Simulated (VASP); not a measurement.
Calculation: PBEsol GGA, VASP's PBE PAW potentials (set 64) (plane waves; VASP).

VASP ran on this input.

File POSCAR:
```
BaTiO3
1.0
  4.0477405176   0.0000000000   0.0000000000
  0.0000000000   4.0480239097   0.0000000000
  0.0000000000   0.0000000000   3.9699886278
Ba Ti O
1 1 3
Cartesian
  0.0000000000   0.0000000000   0.0063660931
  2.0238702588   2.0240119549   2.0393685184
  2.0238702588   2.0240119549   3.8983319782
  0.0000000000   2.0240119549   1.9438284232
  2.0238702588   0.0000000000   1.9432895457
```

INCAR:
```
ALGO = Normal
EDIFF = 1E-6
EDIFFG = -0.01
ENCUT = 620
GGA = PS
IBRION = 2
ISIF = 3
ISMEAR = 0
LASPH = .True.
LATTICE_CONSTRAINTS = .FALSE. .FALSE. .TRUE.
LCHARG = .False.
LMAXMIX = 4
LREAL = .False.
LWAVE = .False.
NELM = 100
NSW = 30
PREC = Accurate
SIGMA = 0.05
SYSTEM = BaTiO3
```

**KPOINTS**
```
Automatic mesh
0
gamma
6 6 6
```

POTCAR, in this order: Ba_sv Ti_sv O (PBE.64 set). Program: vasp_std.

Output of the run:

File OSZICAR:
```
       N       E                     dE             d eps       ncg     rms          rms(c)
DAV:   1     0.493119138698E+03    0.49312E+03   -0.23646E+04  3072   0.205E+03
DAV:   2     0.868671474022E+01   -0.48443E+03   -0.47688E+03  3632   0.527E+02
DAV:   3    -0.495962727553E+02   -0.58283E+02   -0.56398E+02  4504   0.160E+02
DAV:   4    -0.521467962267E+02   -0.25505E+01   -0.25489E+01  4488   0.323E+01
DAV:   5    -0.522285242784E+02   -0.81728E-01   -0.81722E-01  4272   0.438E+00    0.231E+01
DAV:   6    -0.421984312613E+02    0.10030E+02   -0.70217E+01  4792   0.759E+01    0.102E+01
DAV:   7    -0.421456111387E+02    0.52820E-01   -0.11658E+01  3888   0.247E+01    0.654E+00
DAV:   8    -0.419680679226E+02    0.17754E+00   -0.14141E+00  4136   0.116E+01    0.240E+00
DAV:   9    -0.419745597039E+02   -0.64918E-02   -0.19994E-01  3688   0.324E+00    0.105E+00
DAV:  10    -0.419667257552E+02    0.78339E-02   -0.83974E-02  4224   0.260E+00    0.506E-01
DAV:  11    -0.419640672742E+02    0.26585E-02   -0.24996E-02  4464   0.115E+00    0.133E-01
DAV:  12    -0.419637858472E+02    0.28143E-03   -0.19892E-03  3656   0.419E-01    0.385E-02
DAV:  13    -0.419638929800E+02   -0.10713E-03   -0.10719E-03  4152   0.293E-01    0.874E-02
DAV:  14    -0.419637769783E+02    0.11600E-03   -0.56666E-04  4136   0.185E-01    0.696E-03
DAV:  15    -0.419637783038E+02   -0.13255E-05   -0.17146E-05  3616   0.298E-02    0.499E-03
DAV:  16    -0.419637788969E+02   -0.59302E-06   -0.24064E-06  2880   0.142E-02
   1 F= -.41963779E+02 E0= -.41963779E+02  d E =-.419638E+02
```

### OUTCAR
```
------------------------ aborting loop because EDIFF is reached ----------------------------------------
  FORCE on cell =-STRESS in cart. coord.  units (eV):
  Direction    XX          YY          ZZ          XY          YZ          ZX
  --------------------------------------------------------------------------------------
  Total       -2.3122964     -2.3184239      0.0390001      0.0000000      0.0000000      0.0000000
  in kB      -56.9520147    -57.1029352      0.9605754      0.0000000      0.0000000      0.0000000
  external PRESSURE =     -37.6981248 kB  Pullay stress =       0.0000000 kB
  volume of cell :       65.05
      direct lattice vectors                 reciprocal lattice vectors
     4.047740518  0.000000000  0.000000000     0.247051409  0.000000000  0.000000000
     0.000000000  4.048023910  0.000000000     0.000000000  0.247034114  0.000000000
     0.000000000  0.000000000  3.969988628     0.000000000  0.000000000  0.251889890
 POSITION                                       TOTAL-FORCE (eV/Angst)
 -----------------------------------------------------------------------------------
      0.00000      0.00000      0.00637         0.000000      0.000000     -0.006245
      2.02387      2.02401      2.03937         0.000000      0.000000      0.001921
      2.02387      2.02401      3.89833         0.000000      0.000000     -0.005712
      0.00000      2.02401      1.94383         0.000000      0.000000      0.003536
      2.02387      0.00000      1.94329         0.000000      0.000000      0.006500
 -----------------------------------------------------------------------------------
    total drift:                                0.000000      0.000000     -0.000561
  FREE ENERGIE OF THE ION-ELECTRON SYSTEM (eV)
  ---------------------------------------------------
  free  energy   TOTEN  =       -41.9637788969 eV

  energy  without entropy=      -41.9637788969  energy(sigma->0) =      -41.96377890

 reached required accuracy - stopping structural energy minimisation
```
(Selected blocks of OUTCAR.)

OUTCAR:
```
 val. band max:        3.5852561352   @ k =   0.5000   0.5000   0.5000

 cond. band min:       5.2959512738   @ k =   0.0000   0.0000   0.0000


 Fermi energy:         3.8740376833

 k-point     1 :       0.0000    0.0000    0.0000
  band No.  band energies     occupation
      1     -52.7571      2.00000
      2     -29.1261      2.00000
      3     -29.0703      2.00000
      4     -29.0703      2.00000
      5     -21.2236      2.00000
      6     -13.2346      2.00000
      7     -12.5654      2.00000
      8     -12.4233      2.00000
      9      -6.4274      2.00000
     10      -6.4272      2.00000
     11      -6.3436      2.00000
     12       1.2395      2.00000
     13       1.2397      2.00000
     14       1.2748      2.00000
     15       2.3370      2.00000
     16       2.3372      2.00000
     17       2.5483      2.00000
     18       3.3123      2.00000
     19       3.3132      2.00000
     20       3.3157      2.00000
     21       5.2960      0.00000
     22       5.5569      0.00000
     23       5.5577      0.00000
     24       7.4482      0.00000

 k-point     2 :       0.1667    0.0000    0.0000
  band No.  band energies     occupation
      1     -52.7569      2.00000
      2     -29.1256      2.00000
      3     -29.0819      2.00000
      4     -29.0698      2.00000
      5     -21.1969      2.00000
      6     -13.2711      2.00000
      7     -12.5367      2.00000
      8     -12.4071      2.00000
      9      -6.3893      2.00000
     10      -6.3175      2.00000
     11      -6.3062      2.00000
     12       0.8427      2.00000
     13       1.1361      2.00000
     14       1.2154      2.00000
     15       2.0211      2.00000
     16       2.1422      2.00000
     17       2.3383      2.00000
     18       2.7515      2.00000
     19       3.0945      2.00000
     20       3.2042      2.00000
     21       5.5801      0.00000
     22       5.8115      0.00000
     23       5.9082      0.00000
     24       7.6284      0.00000
...
```

Unless said otherwise, spin-orbit coupling is left out, though it shifts the bands of the heavy elements here.

The compound is BaTiO3 in the tetragonal perovskite structure. This cell is a film, modelled as a strained bulk cell without surfaces, held at an in-plane strain of +2 % and +2 %. Symmetry keeps the polar displacements along c. In-plane polarization, which tensile strain favours, was not tried, so this need not be the film's ground state.
